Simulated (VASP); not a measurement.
# BeB2 (P6/mmm) in VASP: relaxation of cell and atoms with r2SCAN

Aim: the relaxation of cell and atoms of BeB2 with r2SCAN.

Everything below comes from runs of VASP 6.6.1. Logs are shortened: lines on timing, memory, paths and dates and some standing lists are left out, and cuts for length are marked.

### Step 1. The cell of the first run

Symmetry: P6/mmm, No. 191, hexagonal system. The conventional cell has a = 2.500 Å, b = 2.500 Å, c = 2.750 Å, α = 90.00°, β = 90.00°, γ = 120.00°. Within 2.6 Å of Be (site symmetry 6/mmm) lie 12 B at 1.99 Å and 6 Be at 2.50 Å. B (site symmetry -6m2) has 3 B at 1.44 Å within 1.9 Å.

### Step 2. Relaxation of cell and atoms, r2SCAN

Contents of POSCAR:

```
BeB2
1.0
    2.5000000000      0.0000000000      0.0000000000
   -1.2500000000      2.1650635095      0.0000000000
    0.0000000000      0.0000000000      2.7500000000
Be B
1 2
Direct
    0.0000000000      0.0000000000      0.0000000000
    0.3333333333      0.6666666667      0.5000000000
    0.6666666667      0.3333333333      0.5000000000
```

Contents of INCAR.step1:

```
PREC = Accurate ; ENCUT = 660
ISMEAR = 1 ; SIGMA = 0.1
LREAL = F ; LASPH = T
NELM = 120 ; GGA = PE
ALGO = Normal ; EDIFF = 1E-5
LWAVE = T ; LCHARG = F
GGA_COMPAT = F ; IBRION = 2
ISIF = 3 ; EDIFFG = -0.005
NELMIN = 4 ; NSW = 100
```

Contents of INCAR.step2:

```
PREC = Accurate ; ENCUT = 660
EDIFF = 1E-7 ; ISMEAR = 1
SIGMA = 0.1 ; LREAL = F
LASPH = T ; NELM = 120
ALGO = Normal ; ISIF = 3
LWAVE = F ; LCHARG = F
METAGGA = R2SCAN ; LMIXTAU = T
IBRION = 2 ; NSW = 60
EDIFFG = -0.01 ; ISTART = 1
GGA_COMPAT = F ; NELMIN = 4
```

Contents of KPOINTS:

```
regular mesh
0
Gamma
  8 8 6
```

Potentials or basis: VASP PAW PBE potentials, release 64 (Be, B).

The run is started by

```sh
> cat potpaw_PBE.64/Be/POTCAR potpaw_PBE.64/B/POTCAR > POTCAR
> cp INCAR.step1 INCAR
> mpirun -np 1 vasp_std > vasp.out
> cp INCAR.step2 INCAR
> mpirun -np 1 vasp_std > vasp.out
```

OUTCAR:

```text
PREC = Accurate
   ENCUT = 660
   EDIFF = 1E-7
   ISMEAR = 1
   LREAL = F
   LASPH = T
   NELM = 120
   ISIF = 3
   METAGGA = R2SCAN
   IBRION = 2
   NSW = 60
   EDIFFG = -0.01
   ISTART = 1
   NELMIN = 4

 ion  position               nearest neighbor table
   1  0.000  0.000  0.000-   2 1.99   3 1.99   2 1.99   3 1.99   3 1.99   3 1.99   2 1.99   2 1.99
                             3 1.99   3 1.99   2 1.99   2 1.99
   2  0.333  0.667  0.500-   3 1.44   3 1.44   3 1.44   1 1.99   1 1.99   1 1.99   1 1.99   1 1.99
                             1 1.99
   3  0.667  0.333  0.500-   2 1.44   2 1.44   2 1.44   1 1.99   1 1.99   1 1.99   1 1.99   1 1.99
                             1 1.99

  LATTYP: Found a hexagonal cell.
 ALAT       =     2.5000000000
 C/A-ratio  =     1.1000000000

  Lattice vectors:

 A1 = (   2.5000000000,   0.0000000000,   0.0000000000)
 A2 = (  -1.2500000000,   2.1650635095,   0.0000000000)
 A3 = (   0.0000000000,   0.0000000000,   2.7500000000)

Analysis of symmetry for initial positions (statically):
=====================================================================
 Subroutine PRICEL returns:
 Original cell was already a primitive cell.

 Routine SETGRP: Setting up the symmetry group for a
 hexagonal supercell.

 Subroutine GETGRP returns: Found 24 space group operations
 (whereof 24 operations were pure point group operations)
 out of a pool of 24 trial point group operations.

The static configuration has the point symmetry D_6h.

Analysis of symmetry for dynamics (positions and initial velocities):
=====================================================================
 Subroutine PRICEL returns:
 Original cell was already a primitive cell.

 Routine SETGRP: Setting up the symmetry group for a
 hexagonal supercell.

 Subroutine GETGRP returns: Found 24 space group operations
 (whereof 24 operations were pure point group operations)
 out of a pool of 24 trial point group operations.

The dynamic configuration has the point symmetry D_6h.

 Subroutine INISYM returns: Found 24 space group operations
 (whereof 24 operations are pure point group operations),
 and found     1 'primitive' translations

----------------------------------------------------------------------------------------

                                     Primitive cell

  volume of cell :      14.8848

  direct lattice vectors                    reciprocal lattice vectors
     2.500000000  0.000000000  0.000000000     0.400000000  0.230940108  0.000000000
    -1.250000000  2.165063509  0.000000000     0.000000000  0.461880215  0.000000000
     0.000000000  0.000000000  2.750000000     0.000000000  0.000000000  0.363636364

  length of vectors
     2.500000000  2.500000000  2.750000000     0.461880215  0.461880215  0.363636364

  position of ions in fractional coordinates (direct lattice)
     0.000000000  0.000000000  0.000000000
     0.333333333  0.666666667  0.500000000
     0.666666667  0.333333333  0.500000000

  ion indices of the primitive-cell ions
   primitive index   ion index
                 1           1
                 2           2
                 3           3

----------------------------------------------------------------------------------------

 KPOINTS: regular mesh

Automatic generation of k-mesh.
 Grid dimensions read from file:
 generate k-points for:    8    8    6

 Generating k-lattice:

  Cartesian coordinates                     Fractional coordinates (reciprocal lattice)
     0.050000000  0.028867513  0.000000000     0.125000000  0.000000000  0.000000000
     0.000000000  0.057735027  0.000000000     0.000000000  0.125000000  0.000000000
     0.000000000  0.000000000  0.060606061     0.000000000  0.000000000  0.166666667

  Length of vectors
     0.057735027  0.057735027  0.060606061

  Shift w.r.t. Gamma in fractional coordinates (k-lattice)
     0.000000000  0.000000000  0.000000000

 Subroutine IBZKPT returns following result:
 ===========================================

 Found     40 irreducible k-points:

 Following reciprocal coordinates:
            Coordinates               Weight
  0.000000  0.000000  0.000000      1.000000
  0.125000  0.000000  0.000000      6.000000
  0.250000  0.000000  0.000000      6.000000
  0.375000  0.000000  0.000000      6.000000
  0.500000  0.000000  0.000000      3.000000
  0.125000  0.125000  0.000000      6.000000
[... 16 lines left out ...]
  0.250000  0.000000  0.333333     12.000000
  0.375000  0.000000  0.333333     12.000000
 [... further k-points ...]
   k-points           NKPTS =     40   k-points in BZ     NKDIM =     40   number of bands    NBANDS=      8
   number of dos      NEDOS =    301   number of ions     NIONS =      3
   total plane-waves  NPLWV =  13824
   dimension x,y,z NGX =    24 NGY =   24 NGZ =   24
   dimension x,y,z NGXF=    48 NGYF=   48 NGZF=   48
   ions per type =               1   2
   NGX,Y,Z   is equivalent  to a cutoff of  15.96, 15.96, 14.51 a.u.
   NGXF,Y,Z  is equivalent  to a cutoff of  31.92, 31.92, 29.02 a.u.
 SYSTEM =  unknown system
   PREC   = accura    normal or accurate (medium, high low for compatibility)
   ISTART =      1    job   : 0-new  1-cont  2-samecut
   ICHARG =      0    charge: 1-file 2-atom 10-const
   ISPIN  =      1    spin polarized calculation?
   LNONCOLLINEAR =      F non collinear calculations
   LSORBIT =      F    spin-orbit coupling
   LASPH  =      T    aspherical Exc in radial PAW
   ENCUT  =  660.0 eV  48.51 Ry    6.96 a.u.   5.24  5.24  5.76*2*pi/ulx,y,z
   NELM   =    120;   NELMIN=  4; NELMDL=  0     # of ELM steps
   EDIFF  = 0.1E-06   stopping-criterion for ELM
   LREAL  =      F    real-space projection
   EDIFFG = -.1E-01   stopping-criterion for IOM
   NSW    =     60    number of steps for IOM
   IBRION =      2    ionic relax: 0-MD 1-quasi-New 2-CG
   NFREE  =      1    steps in history (QN), initial steepest desc. (CG)
   ISIF   =      3    stress and relaxation
   ISYM   =      2    0-nonsym 1-usesym 2-fastsym
   POTIM  = 0.5000    time-step for ionic-motion
   TEBEG  =    0.0;   TEEND  =   0.0 temperature during run
   PSTRESS=    0.0 pullay stress
   NELECT =       8.0000    total number of electrons
   NUPDOWN=      -1.0000    fix difference up-down
   EMIN   =  10.00;   EMAX   =-10.00  energy-range for DOS
   EFERMI =   0.00;   METHOD = LEGACY
   ISMEAR =     1;   SIGMA  =   0.10  broadening in eV -4-tet -1-fermi 0-gaus
   EFERMI_NEDOS =   21; number of points for ismear=-14 and -15
   IALGO  =     38    algorithm
   IMIX   =      4    mixing-type and parameters
     AMIX     =   0.40;   BMIX     =  1.00
     AMIX_MAG =   1.60;   BMIX_MAG =  1.00
  volume/ion in A,a.u.               =       4.96        33.48
  Fermi-wavevector in a.u.,A,eV,Ry     =   1.331038  2.515297 24.104919  1.771662
  Thomas-Fermi vector in A             =   2.460079
   LORBIT       =      0    0 simple, 1 ext, 2 COOP (PROOUT), +10 PAW based schemes
   METAGGA = R2SCAN    functional components
   LHFCALC =     F    Hartree Fock is set to
   AEXX    =    0.0000 exact exchange contribution
   IVDW    =     0    specifies the selected vdW correction
   LEPSILON=     F    determine dielectric tensor
   LRPA    =     F    only Hartree local field effects (RPA)
 conjugate gradient relaxation of ions
 non-spin polarized calculation
 Methfessel and Paxton  Order N= 1 SIGMA  =   0.10
  energy-cutoff  :      660.00
  volume of cell :       14.88
 maximum number of plane-waves:       586
 NGX is ok and might be reduce to    24
   NGX = 11   NGY = 11   NGZ = 11

--------------------------------------- Ionic step        1  -------------------------------------------

 number of electron       8.0000000 magnetization

 Free energy of the ion-electron system (eV)
  ---------------------------------------------------
  ext. energy  EPLUGINS =         0.00000000
  ---------------------------------------------------
  free energy    TOTEN  =       -15.63820325 eV

  energy without entropy =      -15.63913315  energy(sigma->0) =      -15.63851322

 E-fermi :  10.3708     XC(G=0): -13.8570

 val. band max:       10.2867779978   @ k =   0.1250   0.0000   0.1667
 cond. band min:      10.5101720895   @ k =   0.3750   0.2500   0.1667
 fundamental gap:      0.2233940918
 Fermi energy:        10.3707809513

 k-point     1 :       0.0000    0.0000    0.0000
  band No.  band energies     occupation
      1      -7.9560      2.00000
      2       4.9070      2.00000
      3      11.5080     -0.00000
      4      11.5080     -0.00000
      5      15.1239      0.00000
      6      17.3239      0.00000
      7      17.3239      0.00000
      8      28.0935      0.00000
[... 243 lines left out ...]
 k-point    24 :       0.3750    0.0000    0.3333
  band No.  band energies     occupation
      1      -3.2034      2.00000
      2       1.8300      2.00000
      3       4.3196      2.00000
      4       7.6872      2.00000
      5      11.3979     -0.00000
      6      20.0621      0.00000
      7      20.4744      0.00000
      8      24.4816      0.00000

 [... further k-points ...]

------------------------ aborting loop because EDIFF is reached ----------------------------------------

  FORCE on cell =-STRESS in cart. coord.  units (eV):
  Direction    XX          YY          ZZ          XY          YZ          ZX
  --------------------------------------------------------------------------------------
  -------------------------------------------------------------------------------------
  Total       20.3200990     20.3200990      3.6868212     -0.0000000      0.0000000      0.0000000
  in kB     2187.2229764   2187.2229765    396.8435377     -0.0000000      0.0000000      0.0000000
  external PRESSURE =    1590.4298302 kB  Pullay stress =       0.0000000 kB
[... 281 lines left out ...]
  energy  without entropy=      -18.5831523682  energy(sigma->0) =      -18.58261283

--------------------------------------- Ionic step        9  -------------------------------------------

 number of electron       8.0000000 magnetization

 Free energy of the ion-electron system (eV)
  ---------------------------------------------------
  ext. energy  EPLUGINS =         0.00000000
  ---------------------------------------------------
  free energy    TOTEN  =       -18.58237770 eV

  energy without entropy =      -18.58323797  energy(sigma->0) =      -18.58266445

 E-fermi :   6.8450     XC(G=0): -12.2996

 val. band max:        6.7582816189   @ k =   0.5000   0.0000   0.1667
 cond. band min:       6.9171721754   @ k =   0.0000   0.0000   0.0000
 fundamental gap:      0.1588905566
 Fermi energy:         6.8450233193

 k-point     1 :       0.0000    0.0000    0.0000
  band No.  band energies     occupation
      1      -8.4428      2.00000
      2       4.4851      2.00000
      3       6.9172      0.06570
      4       6.9172      0.06569
      5      11.1107      0.00000
      6      11.1107      0.00000
      7      12.4619      0.00000
      8      17.1735      0.00000
[... 243 lines left out ...]
 k-point    24 :       0.3750    0.0000    0.3333
  band No.  band energies     occupation
      1      -4.3712      2.00000
      2       0.0523      2.00000
      3       2.0792      2.00000
      4       4.4419      2.00000
      5       7.7476     -0.00000
      6      12.7699      0.00000
      7      14.3464      0.00000
      8      16.9128      0.00000

 [... further k-points ...]

------------------------ aborting loop because EDIFF is reached ----------------------------------------

  FORCE on cell =-STRESS in cart. coord.  units (eV):
  Direction    XX          YY          ZZ          XY          YZ          ZX
  --------------------------------------------------------------------------------------
  -------------------------------------------------------------------------------------
  Total       -0.0033213     -0.0033213      0.0261275      0.0000000      0.0000000      0.0000000
  in kB       -0.2479519     -0.2479519      1.9505307      0.0000000      0.0000000      0.0000000
  external PRESSURE =       0.4848756 kB  Pullay stress =       0.0000000 kB
[... 18 lines left out ...]
  FREE ENERGIE OF THE ION-ELECTRON SYSTEM (eV)
  ---------------------------------------------------
  free  energy   TOTEN  =       -18.5823776954 eV

  energy  without entropy=      -18.5832379657  energy(sigma->0) =      -18.58266445

 reached required accuracy - stopping structural energy minimisation
```

Wall time 2.8 min (1 thread of Intel Xeon 8481C, shared host); peak memory 0.14 GiB.

Results:

```yaml
Free_energy: -18.5824 eV
Relaxed_volume: 7.15 Å³/atom
Relaxed_cell: a = 2.922 Å, b = 2.922 Å, c = 2.902 Å, α = 90.00°, β = 90.00°, γ = 120.00°
Space_group_after_relaxing_to_0.1_Å: P6/mmm (No. 191)
Energy_gained_by_relaxing: 981.4 meV/atom
Ionic_steps: 9
Pressure_after_relaxing: 0.0 GPa
Band_gap_on_the_k_mesh: zero (bands 4 and 5 overlap by 6.54 eV)
```

Step by step:
```
step  energy change (eV)  largest force (eV/Å)  pressure (GPa)  volume (Å³)
   1              0.0000                0.0000          159.04        14.88
   2             -1.5607                0.0000          -39.31        27.76
   3             -2.9282                0.0000            1.06        21.12
   4             -2.9288                0.0000            2.66        20.98
   5             -2.9429                0.0000            1.07        21.30
   6             -2.9441                0.0000            0.54        21.42
   7             -2.9441                0.0000            0.57        21.41
   8             -2.9441                0.0000           -0.26        21.49
   9             -2.9442                0.0000            0.05        21.46
```

Final structure:
```cif
data_structure
_symmetry_space_group_name_H-M 'P 1'
_symmetry_Int_Tables_number 1
_cell_length_a 2.9220
_cell_length_b 2.9220
_cell_length_c 2.9024
_cell_angle_alpha 90.000
_cell_angle_beta 90.000
_cell_angle_gamma 120.000
_cell_volume 21.46
loop_
_atom_site_label
_atom_site_type_symbol
_atom_site_fract_x
_atom_site_fract_y
_atom_site_fract_z
_atom_site_occupancy
Be1 Be 0.00000 0.00000 0.00000 1
B1 B 0.33333 0.66667 0.50000 1
B2 B 0.66667 0.33333 0.50000 1
```

Caveat: the k points lie up to 0.36 Å⁻¹ apart in the final cell, too coarse for converged energies and pressures of a metal; the volume moved by over 15 % at a fixed basis, so the end points are rough; the PAW data sets were made with another functional, which shifts forces and pressure a little.

The gap in the log of VASP goes by the Fermi energy; the results here count the filled bands.